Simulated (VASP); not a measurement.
These are PBEsol GGA, VASP's PBE PAW potentials (set 64) (plane waves; VASP 6.6.1) values and carry that method's errors.

VASP input:

### POSCAR
```
CdSiP2
1
   -2.8192994251     2.8192994251     5.2433342185
    2.8192994251    -2.8192994251     5.2433342185
    2.8192994251     2.8192994251    -5.2433342185
Cd Si P
2 2 4
Direct
  0.7500000000   0.2500000000   0.5000000000
  0.0000000000   0.0000000000   0.0000000000
  0.2500000000   0.7500000000   0.5000000000
  0.5000000000   0.5000000000   0.0000000000
  0.1686261908   0.1250000000   0.5436261908
  0.5813738092   0.6250000000   0.4563738092
  0.3750000000   0.8313738092   0.9563738092
  0.8750000000   0.4186261908   0.0436261908
```

INCAR:
```
SYSTEM=CdSiP2
PREC=Accurate; ENCUT=400; LREAL=F
LASPH=T
EDIFF=1E-6; NELM=100; ALGO=Normal
LMAXMIX=4
ISMEAR=0; SIGMA=0.05
GGA=PS
IBRION=2; NSW=60; ISIF=3
EDIFFG=-0.02
LWAVE=F; LCHARG=F
```

File KPOINTS:
```
Regular mesh
0
Gamma
5 5 5
0 0 0
```

POTCAR, in this order: Cd Si P (PBE.64 set). Program: vasp_std.

The resulting files:

**OUTCAR**
```
 ion  position               nearest neighbor table
   1  0.750  0.250  0.500-   8 2.54   5 2.54   6 2.54   7 2.54
   2  0.000  0.000  0.000-   5 2.54   7 2.54   8 2.54   6 2.54
   3  0.250  0.750  0.500-   6 2.25   8 2.25   7 2.25   5 2.25
   4  0.500  0.500  0.000-   5 2.25   7 2.25   6 2.25   8 2.25
   5  0.169  0.125  0.544-   4 2.25   3 2.25   1 2.54   2 2.54
   6  0.581  0.625  0.456-   3 2.25   4 2.25   2 2.54   1 2.54
   7  0.375  0.831  0.956-   4 2.25   3 2.25   1 2.54   2 2.54
   8  0.875  0.419  0.044-   3 2.25   4 2.25   2 2.54   1 2.54
  LATTYP: Found a body centered tetragonal cell.
 ALAT       =     5.6385988502
 C/A-ratio  =     1.8598004071
 Subroutine PRICEL returns:
 Original cell was already a primitive cell.
 Subroutine GETGRP returns: Found  8 space group operations
The static configuration has the point symmetry S_4 .
 The point group associated with its full space group is D_2d.
The dynamic configuration has the point symmetry S_4 .
 Subroutine INISYM returns: Found  8 space group operations
 Subroutine IBZKPT returns following result:
 Found     18 irreducible k-points:

 Following reciprocal coordinates:
            Coordinates               Weight
  0.000000  0.000000  0.000000      1.000000
...
```

**OSZICAR**
```
       N       E                     dE             d eps       ncg     rms          rms(c)
DAV:   1     0.241089684329E+03    0.24109E+03   -0.20650E+04  1124   0.121E+03
DAV:   2    -0.246921342426E+02   -0.26578E+03   -0.25947E+03  1250   0.289E+02
DAV:   3    -0.399889209823E+02   -0.15297E+02   -0.15226E+02  1361   0.688E+01
DAV:   4    -0.402151263675E+02   -0.22621E+00   -0.22590E+00  1298   0.853E+00
DAV:   5    -0.402203605818E+02   -0.52342E-02   -0.52328E-02  1409   0.117E+00    0.131E+01
DAV:   6    -0.387187962748E+02    0.15016E+01   -0.37796E+00  1341   0.210E+01    0.940E+00
DAV:   7    -0.385861549556E+02    0.13264E+00   -0.16877E+00  1354   0.667E+00    0.417E+00
DAV:   8    -0.385698537723E+02    0.16301E-01   -0.19945E-01  1263   0.476E+00    0.103E+00
DAV:   9    -0.385678509452E+02    0.20028E-02   -0.26167E-02  1333   0.207E+00    0.233E-01
DAV:  10    -0.385674176957E+02    0.43325E-03   -0.20979E-03  1312   0.368E-01    0.110E-01
DAV:  11    -0.385674674789E+02   -0.49783E-04   -0.19895E-03  1379   0.390E-01    0.615E-02
DAV:  12    -0.385674107674E+02    0.56711E-04   -0.42194E-04  1321   0.205E-01    0.433E-02
DAV:  13    -0.385674178761E+02   -0.71087E-05   -0.12723E-05  1368   0.296E-02    0.258E-02
DAV:  14    -0.385674086127E+02    0.92634E-05   -0.30672E-05  1374   0.627E-02    0.645E-03
DAV:  15    -0.385674087472E+02   -0.13449E-06   -0.77501E-06  1361   0.156E-02
   1 F= -.38567409E+02 E0= -.38567409E+02  d E =-.385674E+02
       N       E                     dE             d eps       ncg     rms          rms(c)
DAV:   1    -0.385793882267E+02   -0.11980E-01   -0.26346E-01  1279   0.488E+00    0.835E-01
DAV:   2    -0.385690517492E+02    0.10336E-01   -0.33105E-02  1277   0.229E+00    0.268E-01
DAV:   3    -0.385680943392E+02    0.95741E-03   -0.41328E-03  1326   0.508E-01    0.253E-01
DAV:   4    -0.385679171112E+02    0.17723E-03   -0.90823E-04  1284   0.298E-01    0.555E-02
DAV:   5    -0.385678576106E+02    0.59501E-04   -0.20375E-04  1298   0.175E-01    0.163E-02
DAV:   6    -0.385678546044E+02    0.30063E-05   -0.30497E-05  1312   0.332E-02    0.951E-03
DAV:   7    -0.385678532029E+02    0.14015E-05   -0.26072E-06   973   0.141E-02    0.401E-03
DAV:   8    -0.385678529370E+02    0.26590E-06   -0.11429E-06   740   0.884E-03
   2 F= -.38567853E+02 E0= -.38567853E+02  d E =-.444190E-03
       N       E                     dE             d eps       ncg     rms          rms(c)
DAV:   1    -0.385696086874E+02   -0.17555E-02   -0.35154E-02  1271   0.178E+00    0.300E-01
DAV:   2    -0.385682063523E+02    0.14023E-02   -0.45145E-03  1270   0.847E-01    0.958E-02
DAV:   3    -0.385680843672E+02    0.12199E-03   -0.56432E-04  1312   0.186E-01    0.908E-02
DAV:   4    -0.385680729901E+02    0.11377E-04   -0.13373E-04  1291   0.116E-01    0.231E-02
DAV:   5    -0.385680650253E+02    0.79648E-05   -0.30096E-05  1270   0.681E-02    0.617E-03
DAV:   6    -0.385680653364E+02   -0.31109E-06   -0.44129E-06  1214   0.128E-02
   3 F= -.38568065E+02 E0= -.38568065E+02  d E =-.656589E-03
```

OUTCAR:
```
------------------------ aborting loop because EDIFF is reached ----------------------------------------
  FORCE on cell =-STRESS in cart. coord.  units (eV):
  Direction    XX          YY          ZZ          XY          YZ          ZX
  --------------------------------------------------------------------------------------
  Total       -0.0205640     -0.0205640     -0.0380473      0.0000000      0.0000000      0.0000000
  in kB       -0.1969128     -0.1969128     -0.3643264      0.0000000      0.0000000      0.0000000
  external PRESSURE =      -0.2527173 kB  Pullay stress =       0.0000000 kB
  volume of cell :      167.32
      direct lattice vectors                 reciprocal lattice vectors
    -2.822920478  2.822920478  5.249118935     0.000000000  0.177121532  0.095254081
     2.822920478 -2.822920478  5.249118935     0.177121532  0.000000000  0.095254081
     2.822920478  2.822920478 -5.249118935     0.177121532  0.177121532  0.000000000
  FREE ENERGIE OF THE ION-ELECTRON SYSTEM (eV)
  ---------------------------------------------------
  free  energy   TOTEN  =       -38.5680653364 eV

  energy  without entropy=      -38.5680653364  energy(sigma->0) =      -38.56806534

 reached required accuracy - stopping structural energy minimisation
```
(Selected blocks of OUTCAR.)

**CONTCAR**
```
CdSiP2
   1.00000000000000
    -2.8229204783624580    2.8229204783624580    5.2491189347180400
     2.8229204783624580   -2.8229204783624580    5.2491189347180400
     2.8229204783624580    2.8229204783624580   -5.2491189347180400
  Cd              Si              P
     2     2     4
Direct
     0.7500000000000000    0.2500000000000000    0.5000000000000000
     0.0000000000000000    0.0000000000000000    0.0000000000000000
     0.2500000000000000    0.7500000000000000    0.5000000000000000
     0.5000000000000000    0.5000000000000000    0.0000000000000000
     0.1684391212572844    0.1250000000000000    0.5434391212572843
     0.5815608787427157    0.6250000000000000    0.4565608787427157
     0.3750000000000000    0.8315608787427157    0.9565608787427157
     0.8750000000000000    0.4184391212572843    0.0434391212572844
```

The structure was generated: CdSiP2 was put into the chalcopyrite type (I-42d), which need not be its known phase. This run relaxes it. Symmetry was kept, so distortions that lower it aren't found. The start is the result of an earlier pass.
